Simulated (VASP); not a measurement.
# AuCH₃O: constrained RPA: how the levels kept from screening move one pair's Coulomb integrals

AuCH₃O, molecule in box, 6 atoms in the cell. PBE, constrained RPA for the effective Coulomb interaction; PAW potentials C_GW, O_GW, Au_GW, H_GW (PBE set).

Room added around the molecule (Å): 8; Target states: HOMO and LUMO; Empty bands asked for: 344; Cutoff of the response function (eV): 80.

## Input

INCAR.step1:
```
SYSTEM = H3AuCO
  ENCUT = 420
  PREC = Accurate
  ISMEAR = -1
  SIGMA = 0.02
  LASPH = .TRUE.
  EDIFF = 1E-7
  GGA = PE
  ALGO = Normal
  NELM = 150
  LWAVE = .TRUE.
  LCHARG = .FALSE.
```

INCAR.step2, as INCAR.step1 but for:
```
- NELM = 150
+ NELM = 40
+ NELMIN = 12
+ NBANDS = 356
+ LOPTICS = .TRUE.
```

INCAR.step3:
```
SYSTEM = H3AuCO
  ENCUT = 420
  PREC = Accurate
  ISMEAR = -1
  SIGMA = 0.02
  LASPH = .TRUE.
  GGA = PE
  ALGO = CRPA
  NBANDS = 356
  ENCUTGW = 80
  PRECFOCK = Fast
  LOCALIZED_BASIS = BLOCH
  LWAVE = .FALSE.
  LCHARG = .FALSE.
  NTARGET_STATES = 12 13
```

INCAR.step4, as INCAR.step3 but for:
```
+ NCRPA_BANDS = 12 13
```

INCAR.step5 to INCAR.step6 change the same tag again: NCRPA_BANDS = 11 12 13 14, 10 11 12 13 14 15.

KPOINTS:
```
k-points
0
Gamma
  1 1 1
```

POSCAR:
```
H3AuCO
1.0
   11.7100000000      0.0000000000      0.0000000000
    0.0000000000     10.0000000000      0.0000000000
    0.0000000000      0.0000000000      9.7600000000
C O Au H
1 1 1 3
Direct
    0.5694918800      0.5021550000      0.4781506200
    0.5060333100      0.6002150000      0.4099026600
    0.3415414100      0.5994550000      0.4460502100
    0.5454355200      0.3997850000      0.4498616800
    0.6584585900      0.5176050000      0.4460399600
    0.5664688300      0.5114350000      0.5900973400
```

Commands (each step's output is kept before the next begins):
```
cat potpaw_PBE.64/C_GW/POTCAR potpaw_PBE.64/O_GW/POTCAR potpaw_PBE.64/Au_GW/POTCAR potpaw_PBE.64/H_GW/POTCAR > POTCAR
cp INCAR.step1 INCAR
mpirun -np 4 vasp_std > vasp.out
cp INCAR.step2 INCAR
mpirun -np 4 vasp_std > vasp.out
cp INCAR.step3 INCAR
mpirun -np 4 vasp_std > vasp.out
rm WFULL*.tmp
cp INCAR.step4 INCAR
mpirun -np 4 vasp_std > vasp.out
rm WFULL*.tmp
cp INCAR.step5 INCAR
mpirun -np 4 vasp_std > vasp.out
rm WFULL*.tmp
cp INCAR.step6 INCAR
mpirun -np 4 vasp_std > vasp.out
```

## Result

- Smallest screened Coulomb mean in the table (eV): 7.15
- Largest (eV): 7.45

The same integrals with different levels kept from screening:

| Transitions left out of the screening | Number of target states | Screened Coulomb mean (eV) | Screened exchange between states (eV) | Bare exchange between states (eV) |
|---|---|---|---|---|
| nothing | 2 | 7.15 | 0.24 | 0.33 |
| HOMO and LUMO (bands 12 to 13) | 2 | 7.15 | 0.28 | 0.33 |
| HOMO-1 to LUMO+1 (bands 11 to 14) | 2 | 7.39 | 0.28 | 0.33 |
| HOMO-2 to LUMO+2 (bands 10 to 15) | 2 | 7.45 | 0.28 | 0.33 |

Target levels:

| Band | Energy (eV) | Occupation |
|---|---|---|
| 12 | -5.33 | 1.00 |
| 13 | -3.90 | 0.00 |

VASP 6.6.1 took 214 s on 4 cores (Intel Xeon Platinum 8259CL @ 2.50GHz (Skylake/Cascade Lake)), a shared host.
